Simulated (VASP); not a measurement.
# C₂H₂IF: constrained RPA: how the levels kept from screening move one pair's Coulomb integrals

C₂H₂IF, molecule in box, 6 atoms in the cell. PBE, constrained RPA for the effective Coulomb interaction; PAW potentials F_GW, C_GW, I_GW, H_GW (PBE set).

Room added around the molecule (Å): 8; Target states: HOMO and LUMO; Empty bands asked for: 330; Cutoff of the response function (eV): 80.

## Input

INCAR.step1:
```
SYSTEM = H2C2IF
ENCUT = 490 ; PREC = Accurate
ISMEAR = -1 ; SIGMA = 0.02
LASPH = .True. ; EDIFF = 1E-7
GGA = PE ; ALGO = Normal
NELM = 150 ; LWAVE = .True.
LCHARG = .False.
```

INCAR.step2, as INCAR.step1 but for:
```
- NELM = 150
+ NELM = 40
+ NELMIN = 12
+ NBANDS = 342
+ LOPTICS = .True.
```

INCAR.step3:
```
SYSTEM = H2C2IF
ENCUT = 490 ; PREC = Accurate
ISMEAR = -1 ; SIGMA = 0.02
LASPH = .True. ; GGA = PE
ALGO = CRPA ; NBANDS = 344
ENCUTGW = 80 ; PRECFOCK = Fast
LOCALIZED_BASIS = BLOCH ; LWAVE = .False.
LCHARG = .False. ; NTARGET_STATES = 12 13
```

INCAR.step4, as INCAR.step3 but for:
```
+ NCRPA_BANDS = 12 13
```

INCAR.step5 to INCAR.step6 change the same tag again: NCRPA_BANDS = 11 12 13 14, 10 11 12 13 14 15.

KPOINTS:
```
k-points
0
Gamma
  1 1 1
```

POSCAR:
```
H2C2IF
1.0
   10.7800000000      0.0000000000      0.0000000000
    0.0000000000      9.1300000000      0.0000000000
    0.0000000000      0.0000000000     11.1400000000
F C I H
1 2 1 2
Direct
    0.3867532400      0.4378751300      0.3592324900
    0.4357513900      0.4690471000      0.4662432700
    0.5517625200      0.5134501700      0.4759380600
    0.6290074200      0.5621248700      0.6407675100
    0.3709925800      0.4537458900      0.5395466800
    0.6117718000      0.5265279300      0.3989093300
```

Commands (each step's output is kept before the next begins):
```
cat potpaw_PBE.64/F_GW/POTCAR potpaw_PBE.64/C_GW/POTCAR potpaw_PBE.64/I_GW/POTCAR potpaw_PBE.64/H_GW/POTCAR > POTCAR
cp INCAR.step1 INCAR
mpirun -np 4 vasp_std > vasp.out
cp INCAR.step2 INCAR
mpirun -np 4 vasp_std > vasp.out
cp INCAR.step3 INCAR
mpirun -np 4 vasp_std > vasp.out
rm WFULL*.tmp
cp INCAR.step4 INCAR
mpirun -np 4 vasp_std > vasp.out
rm WFULL*.tmp
cp INCAR.step5 INCAR
mpirun -np 4 vasp_std > vasp.out
rm WFULL*.tmp
cp INCAR.step6 INCAR
mpirun -np 4 vasp_std > vasp.out
```

## Result

- Smallest screened Coulomb mean in the table (eV): 6.30
- Largest (eV): 6.38

The same integrals with different levels kept from screening:

| Transitions left out of the screening | Number of target states | Screened Coulomb mean (eV) | Screened exchange between states (eV) | Bare exchange between states (eV) |
|---|---|---|---|---|
| nothing | 2 | 6.30 | 0.19 | 0.33 |
| HOMO and LUMO (bands 12 to 13) | 2 | 6.30 | 0.22 | 0.33 |
| HOMO-1 to LUMO+1 (bands 11 to 14) | 2 | 6.34 | 0.22 | 0.33 |
| HOMO-2 to LUMO+2 (bands 10 to 15) | 2 | 6.38 | 0.23 | 0.33 |

Target levels:

| Band | Energy (eV) | Occupation |
|---|---|---|
| 12 | -5.42 | 1.00 |
| 13 | -1.36 | 0.00 |

VASP 6.6.1 took 281 s on 4 cores (Intel Xeon Platinum 8259CL @ 2.50GHz (Skylake/Cascade Lake)), a shared host.
